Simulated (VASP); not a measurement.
# TcS2 (R-3m) in VASP: further runs

Runs on TcS2. Level: LDA+U. Tasks: single point.

All numbers are computed with VASP 6.6.1; they aren't measurements. Logs are shortened: lines on timing, memory, paths and dates and some standing lists are left out, and cuts for length are marked.

## (1) Starting point

It takes space group R-3m (No. 166, trigonal). Conventional cell: a = 3.666 Å, b = 3.666 Å, c = 16.625 Å, α = 90.00°, β = 90.00°, γ = 120.00°. Around Tc (site symmetry -3m) lie 6 S at 2.51 Å. S (site symmetry 3m) is surrounded by 3 Tc at 2.51 Å.

The cell was built by a generator and needn't be a form met in nature.

## (2) Single point, LDA+U, collinear spin, random start

INCAR

```
SYSTEM = TcS2
  PREC = Accurate
  ENCUT = 520
  EDIFF = 1E-6
  ISMEAR = 0
  SIGMA = 0.05
  LREAL = .False.
  LASPH = .True.
  NELM = 60
  ALGO = Fast
  ISIF = 2
  LWAVE = .False.
  LCHARG = .False.
  ISPIN = 2
  MAGMOM = -0.05 0 0
  LORBIT = 11
  LMAXMIX = 4
  LDAU = .True.
  LDAUTYPE = 2
  LDAUL = 2 -1
  LDAUU = 7 0
  LDAUJ = 0 0
  LDAUPRINT = 1
  GGA = CA
```

KPOINTS

```
regular mesh
0
Gamma
  6 6 6
  0 0 0
```

POSCAR

```
TcS2
1.0
    1.8329162900      1.0582347200      5.5415962700
   -1.8329162900      1.0582347200      5.5415962700
    0.0000000000     -2.1164694300      5.5415962700
Tc S
1 2
Direct
    0.0000000000      0.0000000000      0.0000000000
    0.2520000000      0.2520000000      0.2520000000
    0.7480000000      0.7480000000      0.7480000000
```

Potentials or basis: VASP PAW LDA potentials, release 64 (Tc_pv, S).

On the command line:

```sh
$ cat potpaw_LDA.64/Tc_pv/POTCAR potpaw_LDA.64/S/POTCAR > POTCAR
$ mpirun -np 1 vasp_std > vasp.out
```

OUTCAR:

```text
SYSTEM = TcS2
   PREC = Accurate
   ENCUT = 520
   EDIFF = 1E-6
   ISMEAR = 0
   LREAL = .False.
   LASPH = .True.
   NELM = 60
   ISIF = 2
   ISPIN = 2
   LORBIT = 11
   GGA = CA

 ion  position               nearest neighbor table
   1  0.000  0.000  0.000-   3 2.51   3 2.51   2 2.51   2 2.51   3 2.51   2 2.51
   2  0.252  0.252  0.252-   1 2.51   1 2.51   1 2.51
   3  0.748  0.748  0.748-   1 2.51   1 2.51   1 2.51

  LATTYP: Found a trigonal (rhomboedric) cell.
 ALAT       =     5.9320091089
 COS(alpha) =     0.8090535268

  Lattice vectors:

 A1 = (   1.8329162900,   1.0582347200,   5.5415962700)
 A2 = (  -1.8329162900,   1.0582347200,   5.5415962700)
 A3 = (   0.0000000000,  -2.1164694300,   5.5415962700)

Analysis of symmetry for initial positions (statically):
=====================================================================
 Subroutine PRICEL returns:
 Original cell was already a primitive cell.

 Routine SETGRP: Setting up the symmetry group for a
 trigonal (rhombohedral) supercell.

 Subroutine GETGRP returns: Found 12 space group operations
 (whereof 12 operations were pure point group operations)
 out of a pool of 12 trial point group operations.

The static configuration has the point symmetry D_3d.

Analysis of symmetry for dynamics (positions and initial velocities):
=====================================================================
 Subroutine PRICEL returns:
 Original cell was already a primitive cell.

 Routine SETGRP: Setting up the symmetry group for a
 trigonal (rhombohedral) supercell.

 Subroutine GETGRP returns: Found 12 space group operations
 (whereof 12 operations were pure point group operations)
 out of a pool of 12 trial point group operations.

The dynamic configuration has the point symmetry D_3d.

Analysis of structural, dynamic, and magnetic symmetry:
=====================================================================
 Subroutine PRICEL returns:
 Original cell was already a primitive cell.

 Routine SETGRP: Setting up the symmetry group for a
 trigonal (rhombohedral) supercell.

 Subroutine GETGRP returns: Found 12 space group operations
 (whereof 12 operations were pure point group operations)
 out of a pool of 12 trial point group operations.

The overall configuration has the point symmetry D_3d.

 Subroutine INISYM returns: Found 12 space group operations
 (whereof 12 operations are pure point group operations),
 and found     1 'primitive' translations

----------------------------------------------------------------------------------------

                                     Primitive cell

  volume of cell :      64.4927

  direct lattice vectors                    reciprocal lattice vectors
     1.832916290  1.058234720  5.541596270     0.272789326  0.157494991  0.060151140
    -1.832916290  1.058234720  5.541596270    -0.272789326  0.157494991  0.060151140
     0.000000000 -2.116469430  5.541596270     0.000000000 -0.314989981  0.060151140

  length of vectors
     5.932009109  5.932009109  5.932009109     0.320681849  0.320681849  0.320681848

  position of ions in fractional coordinates (direct lattice)
     0.000000000  0.000000000  0.000000000
     0.252000000  0.252000000  0.252000000
     0.748000000  0.748000000  0.748000000

  ion indices of the primitive-cell ions
   primitive index   ion index
                 1           1
                 2           2
                 3           3

----------------------------------------------------------------------------------------

 KPOINTS: regular mesh

Automatic generation of k-mesh.
 Grid dimensions read from file:
 generate k-points for:    6    6    6

 Generating k-lattice:

[... 58 lines left out ...]
   LASPH  =      T    aspherical Exc in radial PAW
   ENCUT  =  520.0 eV  38.22 Ry    6.18 a.u.  11.03 11.03 11.03*2*pi/ulx,y,z
   NELM   =     60;   NELMIN=  2; NELMDL= -5     # of ELM steps
   EDIFF  = 0.1E-05   stopping-criterion for ELM
   LREAL  =      F    real-space projection
[... 7 lines left out ...]
   TEBEG  =    0.0;   TEEND  =   0.0 temperature during run
   PSTRESS=    0.0 pullay stress
   NELECT =      25.0000    total number of electrons
   NUPDOWN=      -1.0000    fix difference up-down
   EMIN   =  10.00;   EMAX   =-10.00  energy-range for DOS
   EFERMI =   0.00;   METHOD = LEGACY
   ISMEAR =     0;   SIGMA  =   0.05  broadening in eV -4-tet -1-fermi 0-gaus
   EFERMI_NEDOS =   21; number of points for ismear=-14 and -15
   IALGO  =     68    algorithm
   IMIX   =      4    mixing-type and parameters
     AMIX     =   0.40;   BMIX     =  1.00
     AMIX_MAG =   1.60;   BMIX_MAG =  1.00
  volume/ion in A,a.u.               =      21.50       145.07
  Fermi-wavevector in a.u.,A,eV,Ry     =   1.193671  2.255711 19.386262  1.424850
  Thomas-Fermi vector in A             =   2.329680
   LORBIT       =     11    0 simple, 1 ext, 2 COOP (PROOUT), +10 PAW based schemes
 LDA+U is selected, type is set to LDAUTYPE =  2
   angular momentum for each species LDAUL =     2   -1
   U (eV)           for each species LDAUU =   7.0  0.0
   J (eV)           for each species LDAUJ =   0.0  0.0
   GGA     = CA    functional components
   LHFCALC =     F    Hartree Fock is set to
   AEXX    =    0.0000 exact exchange contribution
   IVDW    =     0    specifies the selected vdW correction
   LEPSILON=     F    determine dielectric tensor
   LRPA    =     F    only Hartree local field effects (RPA)
 spin polarized calculation
 RMM-DIIS sequential band-by-band and
 Gauss-broadening in eV      SIGMA  =   0.05
  energy-cutoff  :      520.00
  volume of cell :       64.49
 maximum number of plane-waves:      1751
 NGX is ok and might be reduce to    48
   NGX = 23   NGY = 23   NGZ = 23

atom =   1  type =  1  l = 2

 onsite density matrix

spin component  1

  0.1977  0.0000  0.0000  0.1619 -0.0000
  0.0000  0.2915  0.0000  0.0000  0.1619
  0.0000  0.0000  0.9115  0.0000  0.0000
  0.1619  0.0000  0.0000  0.2915  0.0000
 -0.0000  0.1619  0.0000  0.0000  0.1977

spin component  2

  0.7644 -0.0000  0.0000 -0.2012 -0.0000
 -0.0000  0.6579 -0.0000 -0.0000 -0.2012
  0.0000 -0.0000  0.0775 -0.0000  0.0000
 -0.2012 -0.0000 -0.0000  0.6579 -0.0000
 -0.0000 -0.2012  0.0000 -0.0000  0.7644

 occupancies and eigenvectors

  o =  0.0760  v =  0.7995 -0.0000 -0.0000 -0.6007  0.0000  0.0000  0.0000  0.0000  0.0000  0.0000      0.0000  0.0000  0.0000  0.0000  0.0000  0.0000  0.0000  0.0000  0.0000  0.0000
  o =  0.0760  v =  0.0000  0.6007  0.0000 -0.0000 -0.7995  0.0000  0.0000  0.0000  0.0000  0.0000      0.0000  0.0000  0.0000  0.0000  0.0000  0.0000  0.0000  0.0000  0.0000  0.0000
  o =  0.0775  v =  0.0000  0.0000  0.0000  0.0000  0.0000 -0.0000  0.0000  1.0000  0.0000 -0.0000      0.0000  0.0000  0.0000  0.0000  0.0000  0.0000  0.0000  0.0000  0.0000  0.0000
  o =  0.4132  v =  0.6007  0.0000 -0.0000  0.7995  0.0000  0.0000  0.0000  0.0000  0.0000  0.0000      0.0000  0.0000  0.0000  0.0000  0.0000  0.0000  0.0000  0.0000  0.0000  0.0000
  o =  0.4132  v = -0.0000  0.7995 -0.0000 -0.0000  0.6007  0.0000  0.0000  0.0000  0.0000  0.0000      0.0000  0.0000  0.0000  0.0000  0.0000  0.0000  0.0000  0.0000  0.0000  0.0000
  o =  0.5030  v =  0.0000  0.0000  0.0000  0.0000  0.0000  0.6100  0.0000  0.0000  0.7924  0.0000      0.0000  0.0000  0.0000  0.0000  0.0000  0.0000  0.0000  0.0000  0.0000  0.0000
  o =  0.5030  v =  0.0000  0.0000  0.0000  0.0000  0.0000  0.0000 -0.7924 -0.0000  0.0000 -0.6100      0.0000  0.0000  0.0000  0.0000  0.0000  0.0000  0.0000  0.0000  0.0000  0.0000
  o =  0.9115  v =  0.0000  0.0000  1.0000 -0.0000  0.0000  0.0000  0.0000  0.0000  0.0000  0.0000      0.0000  0.0000  0.0000  0.0000  0.0000  0.0000  0.0000  0.0000  0.0000  0.0000
  o =  0.9193  v =  0.0000  0.0000  0.0000  0.0000  0.0000 -0.7924  0.0000 -0.0000  0.6100 -0.0000      0.0000  0.0000  0.0000  0.0000  0.0000  0.0000  0.0000  0.0000  0.0000  0.0000
  o =  0.9193  v =  0.0000  0.0000  0.0000  0.0000  0.0000  0.0000  0.6100 -0.0000 -0.0000 -0.7924      0.0000  0.0000  0.0000  0.0000  0.0000  0.0000  0.0000  0.0000  0.0000  0.0000

 number of electron      24.9999999 magnetization      -1.0002229

 Free energy of the ion-electron system (eV)
  ---------------------------------------------------
  ext. energy  EPLUGINS =         0.00000000
  ---------------------------------------------------
  free energy    TOTEN  =       -14.71714644 eV

  energy without entropy =      -14.71714644  energy(sigma->0) =      -14.71714644

 E-fermi :   5.1759     XC(G=0): -10.1940

 val. band max:        4.8561588398   @ k =   0.0000   0.0000   0.0000
 cond. band min:       5.7140729546   @ k =   0.5000   0.5000   0.5000
 fundamental gap:      0.8579141149
 Fermi energy:         5.1758553244

 spin component 1

 k-point     1 :       0.0000    0.0000    0.0000
  band No.  band energies     occupation
      1     -34.9105      1.00000
      2     -34.4885      1.00000
      3     -34.4885      1.00000
      4      -8.6950      1.00000
      5      -6.8917      1.00000
      6      -1.5093      1.00000
[... 895 lines left out ...]
      5      -7.2516      1.00000
      6      -1.5405      1.00000
[... 8 lines left out ...]
     15       6.8341      0.00000
     16       7.1914      0.00000

 [... further k-points ...]
[... 5 lines left out ...]
  --------------------------------------------------------------------------------------
  -------------------------------------------------------------------------------------
  Total       -4.7615316     -4.7615316     -1.9370878      0.0000000     -0.0000000      0.0000000
  in kB     -118.2895783   -118.2895791    -48.1226042      0.0000000     -0.0000000      0.0000000
  external PRESSURE =     -94.9005872 kB  Pullay stress =       0.0000000 kB

 VOLUME and BASIS-vectors are now :
 -----------------------------------------------------------------------------
  energy-cutoff  :      520.00
  volume of cell :       64.49
      direct lattice vectors                 reciprocal lattice vectors
     1.832916290  1.058234720  5.541596270     0.272789326  0.157494991  0.060151140
    -1.832916290  1.058234720  5.541596270    -0.272789326  0.157494991  0.060151140
     0.000000000 -2.116469430  5.541596270     0.000000000 -0.314989981  0.060151140

 POSITION                                       TOTAL-FORCE (eV/Angst)
 -----------------------------------------------------------------------------------
      0.00000      0.00000      0.00000         0.000000     -0.000000      0.000000
      0.00000      0.00000      4.18945         0.000000      0.000000      0.722025
      0.00000      0.00000     12.43534         0.000000     -0.000000     -0.722025
 -----------------------------------------------------------------------------------
    total drift:                               -0.000000      0.000000     -0.000000

  FREE ENERGIE OF THE ION-ELECTRON SYSTEM (eV)
  ---------------------------------------------------
  free  energy   TOTEN  =       -14.7171464391 eV

  energy  without entropy=      -14.7171464391  energy(sigma->0) =      -14.71714644

 total charge

# of ion       s       p       d       tot
------------------------------------------
    1        0.358   6.403   4.771  11.531
    2        1.352   2.313   0.000   3.665
    3        1.352   2.313   0.000   3.665
--------------------------------------------------
tot          3.062  11.030   4.771  18.862

 magnetization (x)

# of ion       s       p       d       tot
------------------------------------------
    1       -0.017  -0.018  -1.026  -1.061
    2        0.000   0.027   0.000   0.027
    3        0.000   0.027   0.000   0.027
--------------------------------------------------
tot         -0.017   0.037  -1.026  -1.007
```

It took 4.7 min on 1 thread of Intel Xeon Platinum 8375C at 2.90GHz (Ice Lake), shared host; peak memory 0.28 GiB.

What came out:

- Free energy: -14.7171 eV
- Pressure: -9.5 GPa
- Largest force: 0.722 eV/Å
- Band gap on the k mesh: 0.86 eV, indirect (least direct gap 0.89 eV)
- Net moment: -1.00 μB per cell
- Site moments: Tc -1.06; S +0.03 μB
- Valence electrons inside the program's atomic spheres: Tc 11.53; S 3.67

Forces on the atoms (eV/Å):
```
Tc   0.000  0.000  0.000
S    0.000  0.000  0.722
S    0.000  0.000 -0.722
```

Eigenvalues of the final occupation matrices:
```tsv
site	spin	trace	eigenvalues
site 1 d	1	1.89	0.08 0.08 0.41 0.41 0.91
site 1 d	2	2.92	0.08 0.50 0.50 0.92 0.92
```

(Continued in part 2 of 2.)
